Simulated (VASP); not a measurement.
# BiTeBr in VASP: settings compared

Aim: see how the results for BiTeBr move with the level of theory and the settings. Levels: PBE, r2SCAN. Tasks: single point.

Program: VASP 6.6.1. These are calculated values, not measurements. Logs are shortened: lines on timing, memory, paths and dates and some standing lists are left out, and cuts for length are marked.

### Step 1. The slab as given

The cell holds a slab with vacuum, 3 atoms: a = 4.201 Å, b = 4.201 Å, c = 31.029 Å, α = 90.00°, β = 90.00°, γ = 120.00°.

The cell was built by a generator and needn't be a form met in nature.

### Step 2. Single point, PBE

INCAR

```
SYSTEM = BiTeBr
PREC     = Accurate       ! precision mode
ENCUT    = 520            ! plane-wave cutoff, eV
EDIFF    = 1E-6           ! SCF threshold, eV
ISMEAR   = 0              ! smearing method
SIGMA    = 0.01           ! smearing width, eV
LREAL    = .FALSE.        ! projectors in reciprocal space
LASPH    = .TRUE.         ! aspherical terms in the spheres
NELM     = 100            ! most SCF steps
ALGO     = Fast           ! electronic algorithm
ISIF     = 2              ! what is computed and relaxed
LWAVE    = .FALSE.        ! write WAVECAR
LCHARG   = .FALSE.        ! write CHGCAR
LDIPOL   = .TRUE.       
IDIPOL   = 3            
DIPOL    = 0.5 0.5 0.290
GGA      = PE             ! functional
NBANDS   = 21             ! bands
```

KPOINTS

```
Automatic mesh
0
G
  6 6 1
  0 0 0
```

POSCAR

```
BiTeBr
1.0
    4.2005375743      0.0000000000      0.0000000000
   -2.1002687872      3.6377722489      0.0000000000
    0.0000000000      0.0000000000     31.0286717608
Bi Te Br
1 1 1
Direct
    0.3333333333      0.6666666667      0.2917932259
    0.6666666667      0.3333333333      0.3510240669
    0.6666666667      0.3333333333      0.2273456394
```

Potentials or basis: VASP PAW PBE potentials, release 64 (Bi_d, Te, Br).

Started as:

```
> cat potpaw_PBE.64/Bi_d/POTCAR potpaw_PBE.64/Te/POTCAR potpaw_PBE.64/Br/POTCAR > POTCAR
> mpirun -np 1 vasp_std > vasp.out
```

OUTCAR:

```text
SYSTEM = BiTeBr
   PREC = Accurate
   ENCUT = 520
   EDIFF = 1E-6
   ISMEAR = 0
   LREAL = .FALSE.
   LASPH = .TRUE.
   NELM = 100
   ISIF = 2
   GGA = PE

 ion  position               nearest neighbor table
   1  0.333  0.667  0.292-   2 3.04   2 3.04   2 3.04   3 3.14   3 3.14   3 3.14
   2  0.667  0.333  0.351-   1 3.04   1 3.04   1 3.04
   3  0.667  0.333  0.227-   1 3.14   1 3.14   1 3.14

  LATTYP: Found a hexagonal cell.
 ALAT       =     4.2005375743
 C/A-ratio  =     7.3868335212

  Lattice vectors:

 A1 = (   4.2005375743,   0.0000000000,   0.0000000000)
 A2 = (  -2.1002687872,   3.6377722489,   0.0000000000)
 A3 = (   0.0000000000,   0.0000000000,  31.0286717608)

Analysis of symmetry for initial positions (statically):
=====================================================================
 Subroutine PRICEL returns:
 Original cell was already a primitive cell.

 Routine SETGRP: Setting up the symmetry group for a
 hexagonal supercell.

 Subroutine GETGRP returns: Found  6 space group operations
 (whereof  6 operations were pure point group operations)
 out of a pool of 24 trial point group operations.

The static configuration has the point symmetry C_3v.

Analysis of symmetry for dynamics (positions and initial velocities):
=====================================================================
 Subroutine PRICEL returns:
 Original cell was already a primitive cell.

 Routine SETGRP: Setting up the symmetry group for a
 hexagonal supercell.

 Subroutine GETGRP returns: Found  6 space group operations
 (whereof  6 operations were pure point group operations)
 out of a pool of 24 trial point group operations.

The dynamic configuration has the point symmetry C_3v.

 Subroutine INISYM returns: Found  6 space group operations
 (whereof  6 operations are pure point group operations),
 and found     1 'primitive' translations

----------------------------------------------------------------------------------------

                                     Primitive cell

  volume of cell :     474.1367

  direct lattice vectors                    reciprocal lattice vectors
     4.200537574  0.000000000  0.000000000     0.238064767  0.137446757  0.000000000
    -2.100268787  3.637772249  0.000000000     0.000000000  0.274893515  0.000000000
     0.000000000  0.000000000 31.028671761     0.000000000  0.000000000  0.032228257

  length of vectors
     4.200537574  4.200537574 31.028671761     0.274893515  0.274893515  0.032228257

  position of ions in fractional coordinates (direct lattice)
     0.333333333  0.666666667  0.291793226
     0.666666667  0.333333333  0.351024067
     0.666666667  0.333333333  0.227345639

  ion indices of the primitive-cell ions
   primitive index   ion index
                 1           1
                 2           2
                 3           3

----------------------------------------------------------------------------------------

 KPOINTS: Automatic mesh

Automatic generation of k-mesh.
 Grid dimensions read from file:
 generate k-points for:    6    6    1

 Generating k-lattice:

  Cartesian coordinates                     Fractional coordinates (reciprocal lattice)
     0.039677461  0.022907793  0.000000000     0.166666667  0.000000000  0.000000000
     0.000000000  0.045815586  0.000000000     0.000000000  0.166666667  0.000000000
     0.000000000  0.000000000  0.032228257     0.000000000  0.000000000  1.000000000

  Length of vectors
     0.045815586  0.045815586  0.032228257

  Shift w.r.t. Gamma in fractional coordinates (k-lattice)
     0.000000000  0.000000000  0.000000000

 Subroutine IBZKPT returns following result:
 ===========================================

 Found      7 irreducible k-points:

 Following reciprocal coordinates:
            Coordinates               Weight
  0.000000  0.000000  0.000000      1.000000
  0.166667  0.000000  0.000000      6.000000
  0.333333  0.000000  0.000000      6.000000
  0.500000  0.000000  0.000000      3.000000
  0.166667  0.166667  0.000000      6.000000
  0.333333  0.166667  0.000000     12.000000
  0.333333  0.333333  0.000000      2.000000
   k-points           NKPTS =      7   k-points in BZ     NKDIM =      7   number of bands    NBANDS=     21
   number of dos      NEDOS =    301   number of ions     NIONS =      3
   total plane-waves  NPLWV = 245760
   dimension x,y,z NGX =    32 NGY =   32 NGZ =  240
   dimension x,y,z NGXF=    64 NGYF=   64 NGZF=  480
   ions per type =               1   1   1
   NGX,Y,Z   is equivalent  to a cutoff of  12.66, 12.66, 12.86 a.u.
   NGXF,Y,Z  is equivalent  to a cutoff of  25.33, 25.33, 25.72 a.u.
 SYSTEM =  BiTeBr
   PREC   = accura    normal or accurate (medium, high low for compatibility)
   ISTART =      0    job   : 0-new  1-cont  2-samecut
   ICHARG =      2    charge: 1-file 2-atom 10-const
   ISPIN  =      1    spin polarized calculation?
   LNONCOLLINEAR =      F non collinear calculations
   LSORBIT =      F    spin-orbit coupling
   LASPH  =      T    aspherical Exc in radial PAW
   ENCUT  =  520.0 eV  38.22 Ry    6.18 a.u.   7.81  7.81 57.69*2*pi/ulx,y,z
   NELM   =    100;   NELMIN=  2; NELMDL= -5     # of ELM steps
   EDIFF  = 0.1E-05   stopping-criterion for ELM
   LREAL  =      F    real-space projection
   EDIFFG = 0.1E-04   stopping-criterion for IOM
   NSW    =      0    number of steps for IOM
   IBRION =     -1    ionic relax: 0-MD 1-quasi-New 2-CG
   NFREE  =      0    steps in history (QN), initial steepest desc. (CG)
   ISIF   =      2    stress and relaxation
   ISYM   =      2    0-nonsym 1-usesym 2-fastsym
   POTIM  = 0.5000    time-step for ionic-motion
   TEBEG  =    0.0;   TEEND  =   0.0 temperature during run
   PSTRESS=    0.0 pullay stress
   NELECT =      28.0000    total number of electrons
   NUPDOWN=      -1.0000    fix difference up-down
   EMIN   =  10.00;   EMAX   =-10.00  energy-range for DOS
   EFERMI =   0.00;   METHOD = LEGACY
   ISMEAR =     0;   SIGMA  =   0.01  broadening in eV -4-tet -1-fermi 0-gaus
   EFERMI_NEDOS =   21; number of points for ismear=-14 and -15
   IALGO  =     68    algorithm
   IMIX   =      4    mixing-type and parameters
     AMIX     =   0.40;   BMIX     =  1.00
     AMIX_MAG =   1.60;   BMIX_MAG =  1.00
  volume/ion in A,a.u.               =     158.05      1066.54
  Fermi-wavevector in a.u.,A,eV,Ry     =   0.637519  1.204736  5.529819  0.406430
  Thomas-Fermi vector in A             =   1.702552
   LORBIT       =      0    0 simple, 1 ext, 2 COOP (PROOUT), +10 PAW based schemes
   GGA     = PE    functional components
   LHFCALC =     F    Hartree Fock is set to
   AEXX    =    0.0000 exact exchange contribution
   IVDW    =     0    specifies the selected vdW correction
   LEPSILON=     F    determine dielectric tensor
   LRPA    =     F    only Hartree local field effects (RPA)
 non-spin polarized calculation
 RMM-DIIS sequential band-by-band and
 Gauss-broadening in eV      SIGMA  =   0.01
  energy-cutoff  :      520.00
  volume of cell :      474.14
 maximum number of plane-waves:     12816
 NGX is ok and might be reduce to    32
   NGX = 15   NGY = 15   NGZ =115

 number of electron      27.9999996 magnetization

 dipolmoment           0.000000      0.000000     -0.100853 electrons x Angstroem

 Free energy of the ion-electron system (eV)
  ---------------------------------------------------
  ext. energy  EPLUGINS =         0.00000000
  ---------------------------------------------------
  free energy    TOTEN  =        -9.80559068 eV

  energy without entropy =       -9.80559068  energy(sigma->0) =       -9.80559068

 E-fermi :  -4.0227     XC(G=0):  -2.2673

 val. band max:       -4.1351229315   @ k =   0.0000   0.0000   0.0000
 cond. band min:      -2.2848493445   @ k =   0.3333   0.3333   0.0000
 fundamental gap:      1.8502735870
 Fermi energy:        -4.0226601434

 k-point     1 :       0.0000    0.0000    0.0000
  band No.  band energies     occupation
      1     -26.6821      2.00000
      2     -26.6821      2.00000
      3     -26.6416      2.00000
      4     -26.6353      2.00000
      5     -26.6353      2.00000
      6     -17.9823      2.00000
[... 13 lines left out ...]
     20       2.0773      0.00000
     21       2.4040      0.00000

 k-point     2 :       0.1667    0.0000    0.0000
  band No.  band energies     occupation
      1     -26.6831      2.00000
      2     -26.6767      2.00000
      3     -26.6393      2.00000
      4     -26.6383      2.00000
      5     -26.6359      2.00000
      6     -17.8839      2.00000
[... 13 lines left out ...]
     20       2.3645      0.00000
     21       2.7450      0.00000

 k-point     3 :       0.3333    0.0000    0.0000
  band No.  band energies     occupation
      1     -26.6859      2.00000
      2     -26.6661      2.00000
      3     -26.6464      2.00000
      4     -26.6371      2.00000
      5     -26.6320      2.00000
      6     -17.6795      2.00000
[... 13 lines left out ...]
     20       3.0025      0.00000
     21       3.3346      0.00000

 k-point     4 :       0.5000    0.0000    0.0000
  band No.  band energies     occupation
      1     -26.6874      2.00000
      2     -26.6609      2.00000
      3     -26.6500      2.00000
      4     -26.6375      2.00000
      5     -26.6286      2.00000
      6     -17.5736      2.00000
[... 13 lines left out ...]
     20       3.6383      0.00000
     21       4.3455      0.00000

 k-point     5 :       0.1667    0.1667    0.0000
  band No.  band energies     occupation
      1     -26.6831      2.00000
      2     -26.6707      2.00000
      3     -26.6439      2.00000
      4     -26.6376      2.00000
      5     -26.6336      2.00000
      6     -17.7320      2.00000
[... 13 lines left out ...]
     20       2.7063      0.00000
     21       2.9970      0.00000

 k-point     6 :       0.3333    0.1667    0.0000
  band No.  band energies     occupation
      1     -26.6827      2.00000
      2     -26.6651      2.00000
      3     -26.6481      2.00000
      4     -26.6393      2.00000
      5     -26.6293      2.00000
      6     -17.5755      2.00000
[... 13 lines left out ...]
     20       3.6860      0.00000
     21       4.1169      0.00000

 k-point     7 :       0.3333    0.3333    0.0000
  band No.  band energies     occupation
      1     -26.6764      2.00000
      2     -26.6687      2.00000
      3     -26.6470      2.00000
      4     -26.6422      2.00000
      5     -26.6287      2.00000
      6     -17.5241      2.00000
[... 13 lines left out ...]
     20       4.0248      0.00000
     21       4.4348      0.00000

------------------------ aborting loop because EDIFF is reached ----------------------------------------

 vacuum level on the upper side and lower side of the slab       (xc-potential included)        -0.594         0.501

  FORCE on cell =-STRESS in cart. coord.  units (eV):
  Direction    XX          YY          ZZ          XY          YZ          ZX
  --------------------------------------------------------------------------------------
  -------------------------------------------------------------------------------------
  Total        0.4448799      0.4448799      0.4440332     -0.0000000      0.0000000     -0.0000000
  in kB        1.5033143      1.5033143      1.5004532     -0.0000000      0.0000000     -0.0000000
  external PRESSURE =       1.5023606 kB  Pullay stress =       0.0000000 kB

 VOLUME and BASIS-vectors are now :
 -----------------------------------------------------------------------------
  energy-cutoff  :      520.00
  volume of cell :      474.14
      direct lattice vectors                 reciprocal lattice vectors
     4.200537574  0.000000000  0.000000000     0.238064767  0.137446757  0.000000000
    -2.100268787  3.637772249  0.000000000     0.000000000  0.274893515  0.000000000
     0.000000000  0.000000000 31.028671761     0.000000000  0.000000000  0.032228257

 POSITION                                       TOTAL-FORCE (eV/Angst)
 -----------------------------------------------------------------------------------
     -0.00000      2.42518      9.05396         0.000000      0.000000     -0.108451
      2.10027      1.21259     10.89181        -0.000000     -0.000000      0.176286
      2.10027      1.21259      7.05423         0.000000     -0.000000     -0.067836
 -----------------------------------------------------------------------------------
    total drift:                               -0.000000      0.000000      0.000385

  FREE ENERGIE OF THE ION-ELECTRON SYSTEM (eV)
  ---------------------------------------------------
  free  energy   TOTEN  =        -9.8055906814 eV

  energy  without entropy=       -9.8055906814  energy(sigma->0) =       -9.80559068

 vacuum level on the upper side and lower side of the slab         1.444         2.603
```

It took 2.3 min on 1 thread of Intel Xeon Platinum 8488C (Sapphire Rapids), shared host; peak memory 0.57 GiB.

What came out:

| Quantity | Value |
| --- | --- |
| Free energy | -9.8056 eV |
| Largest force | 0.176 eV/Å |
| Band gap on the k mesh | 1.85 eV, indirect (least direct gap 2.28 eV) |

Forces on the atoms (eV/Å):
```
Bi   0.000  0.000 -0.108
Te   0.000  0.000  0.176
Br   0.000  0.000 -0.068
```

Caveat: spin-orbit coupling is left out, which as a rule narrows the gap of such compounds by several tenths of an eV. As with any semilocal functional, this PBE gap is likely too small.

### Step 3. Single point, r2SCAN

POSCAR is that of step 2.

INCAR.step1

```
SYSTEM = BiTeBr
PREC     = Accurate       ! precision mode
ENCUT    = 520            ! plane-wave cutoff, eV
ISMEAR   = 0              ! smearing method
SIGMA    = 0.01           ! smearing width, eV
LREAL    = .FALSE.        ! projectors in reciprocal space
LASPH    = .TRUE.         ! aspherical terms in the spheres
NELM     = 100            ! most SCF steps
LDIPOL   = .TRUE.       
IDIPOL   = 3            
DIPOL    = 0.5 0.5 0.290
NBANDS   = 21             ! bands
GGA      = PE             ! functional
ALGO     = Normal         ! electronic algorithm
EDIFF    = 1E-4           ! SCF threshold, eV
LWAVE    = .TRUE.         ! write WAVECAR
LCHARG   = .FALSE.        ! write CHGCAR
```

INCAR.step2

```
SYSTEM = BiTeBr
PREC     = Accurate       ! precision mode
ENCUT    = 520            ! plane-wave cutoff, eV
EDIFF    = 1E-6           ! SCF threshold, eV
ISMEAR   = 0              ! smearing method
SIGMA    = 0.01           ! smearing width, eV
LREAL    = .FALSE.        ! projectors in reciprocal space
LASPH    = .TRUE.         ! aspherical terms in the spheres
NELM     = 100            ! most SCF steps
ALGO     = Normal         ! electronic algorithm
ISIF     = 2              ! what is computed and relaxed
LWAVE    = .FALSE.        ! write WAVECAR
LCHARG   = .FALSE.        ! write CHGCAR
LDIPOL   = .TRUE.       
IDIPOL   = 3            
DIPOL    = 0.5 0.5 0.290
METAGGA  = R2SCAN         ! meta-GGA
LMIXTAU  = .TRUE.       
NBANDS   = 21             ! bands
ISTART   = 1
```

KPOINTS

```
regular mesh
0
G
  6 6 1
  0 0 0
```

Potentials or basis: VASP PAW PBE potentials, release 64 (Bi_d, Te, Br).

Started as:

```
> cat potpaw_PBE.64/Bi_d/POTCAR potpaw_PBE.64/Te/POTCAR potpaw_PBE.64/Br/POTCAR > POTCAR
> cp INCAR.step1 INCAR
> mpirun -np 1 vasp_std > vasp.out
> cp INCAR.step2 INCAR
> mpirun -np 1 vasp_std > vasp.out
```

It took 6.6 min on 1 thread of Intel Xeon Platinum 8488C (Sapphire Rapids), shared host; peak memory 0.63 GiB.

The run converged. Its results:

| Property | Result |
| --- | --- |
| Free energy | -98.3918 eV |
| Largest force | 0.014 eV/Å |
| Band gap on the k mesh | 2.09 eV, indirect (least direct gap 2.50 eV) |

Forces in eV/Å, atoms in the order of the input:
```
Bi   0.000  0.000 -0.014
Te   0.000  0.000  0.014
Br   0.000  0.000  0.000
```

Levels at points of the mesh, in eV from the valence-band top:
```
           k point  band 11  band 12  band 13  band 14  band 15  band 16  band 17  band 18
(0.00, 0.00, 0.00)    -1.19    -0.61     0.00     0.00     2.71     2.74     2.74     5.80
(0.50, 0.00, 0.00)    -2.13    -1.18    -0.75    -0.55     2.32     3.17     3.53     6.83
```

Caveat: the PAW data sets were made with another functional, which shifts forces and pressure a little; spin-orbit coupling is left out, which as a rule narrows the gap of such compounds by several tenths of an eV.

### Step 4. Single point, r2SCAN

POSCAR is that of step 3.

INCAR.step1

```
PREC = Accurate ; ENCUT = 520
ISMEAR = 0 ; SIGMA = 0.01
LREAL = F ; LASPH = T
NELM = 100 ; LDIPOL = T
IDIPOL = 3 ; DIPOL = 0.5 0.5 0.290
NBANDS = 21 ; GGA = PE
ALGO = Normal ; EDIFF = 1E-4
LWAVE = T ; LCHARG = F
```

INCAR.step2

```
PREC = Accurate ; ENCUT = 520
EDIFF = 1E-6 ; ISMEAR = 0
SIGMA = 0.01 ; LREAL = F
LASPH = T ; NELM = 100
ALGO = Normal ; ISIF = 2
LWAVE = F ; LCHARG = F
LDIPOL = T ; IDIPOL = 3
DIPOL = 0.5 0.5 0.290 ; METAGGA = R2SCAN
LMIXTAU = T ; NBANDS = 21
ISTART = 1
```

KPOINTS

```
Automatic mesh
0
Gamma
  6 6 1
```

Started as:

```
> cat potpaw_PBE.64/Bi_d/POTCAR potpaw_PBE.64/Te/POTCAR potpaw_PBE.64/Br/POTCAR > POTCAR
> cp INCAR.step1 INCAR
> mpirun -np 1 vasp_std > vasp.out
> cp INCAR.step2 INCAR
> mpirun -np 1 vasp_std > vasp.out
```

Run time: 6.5 min. Hardware: 1 thread of Intel Xeon Platinum 8488C (Sapphire Rapids), shared host; peak memory 0.64 GiB.

It converged, with:

```yaml
Free_energy: -98.3918 eV
Largest_force: 0.014 eV/Å
Band_gap_on_the_k_mesh: 2.09 eV, indirect (least direct gap 2.50 eV)
```

Forces on the atoms (eV/Å):
```
Bi   0.000  0.000 -0.014
Te   0.000  0.000  0.014
Br   0.000  0.000  0.000
```

Levels at points of the mesh, in eV from the valence-band top:
```tsv
k point	band 10	band 11	band 12	band 13	band 14	band 15	band 16	band 17	band 18	band 19
(0.00, 0.00, 0.00)	-1.19	-1.19	-0.61	0.00	0.00	2.71	2.74	2.74	5.80	6.28
(0.50, 0.00, 0.00)	-3.14	-2.13	-1.18	-0.75	-0.55	2.32	3.17	3.53	6.83	7.73
```

Caveat: the PAW data sets were made with another functional, which shifts forces and pressure a little; spin-orbit coupling is left out, which as a rule narrows the gap of such compounds by several tenths of an eV.

### Step 5. Single point, PBE, non-collinear spin, zero start, spin-orbit coupling

INCAR

```
ALGO = Normal
DIPOL = 0.5 0.5 0.290
EDIFF = 1E-6
ENCUT = 520
GGA = PE
GGA_COMPAT = False
IDIPOL = 3
ISIF = 2
ISMEAR = 0
LASPH = True
LCHARG = False
LDIPOL = True
LORBIT = 11
LORBMOM = True
LREAL = False
LSORBIT = True
LWAVE = False
MAGMOM = 0 0 0 0 0 0 0 0 0
NBANDS = 41
NELM = 150
PREC = Accurate
SIGMA = 0.01
```

KPOINTS

```
k-points
0
Gamma
  6 6 1
```

POSCAR is that of step 4.

Started as:

```
> cat potpaw_PBE.64/Bi_d/POTCAR potpaw_PBE.64/Te/POTCAR potpaw_PBE.64/Br/POTCAR > POTCAR
> mpirun -np 1 vasp_ncl > vasp.out
```

Run time: 13 min. Hardware: 1 thread of Intel Xeon Platinum 8488C (Sapphire Rapids), shared host; peak memory 1.6 GiB.

Results (log left out):

```yaml
Free_energy: -10.6107 eV
Largest_force: 0.279 eV/Å
Net_moment: 0.00 μB per cell
Valence_electrons_inside_the_program's_atomic_spheres: Bi 12.63; Te 3.36; Br 4.82
```

Forces on the atoms (eV/Å):
```
Bi   0.000  0.000 -0.184
Te   0.000  0.000  0.279
Br   0.000  0.000 -0.095
```

Moments on the atoms (μB; x, y, z):
```
Bi  0.00 0.00 0.00
Te  0.00 0.00 0.00
Br  0.00 0.00 0.00
```

### Step 6. The runs side by side

```csv
level,spin,gap on the mesh (eV),largest force (eV/Å)
PBE,off,1.85,0.18
r2SCAN,off,2.09,0.01
PBE,"non-collinear, zero start, SOC",-,0.28
```

Alike in all rows: task single point; potentials or basis VASP PAW PBE potentials, release 64 (Bi_d, Te, Br); cell as given; k mesh 6 × 6 × 1; cutoff (eV) 520; smearing gaussian 0.01 eV.

Caveats: spin-orbit coupling is left out, which as a rule narrows the gap of such compounds by several tenths of an eV (some runs); the PAW data sets were made with another functional, which shifts forces and pressure a little (some runs).

Absolute energies hang on the potentials; compare differences alone.
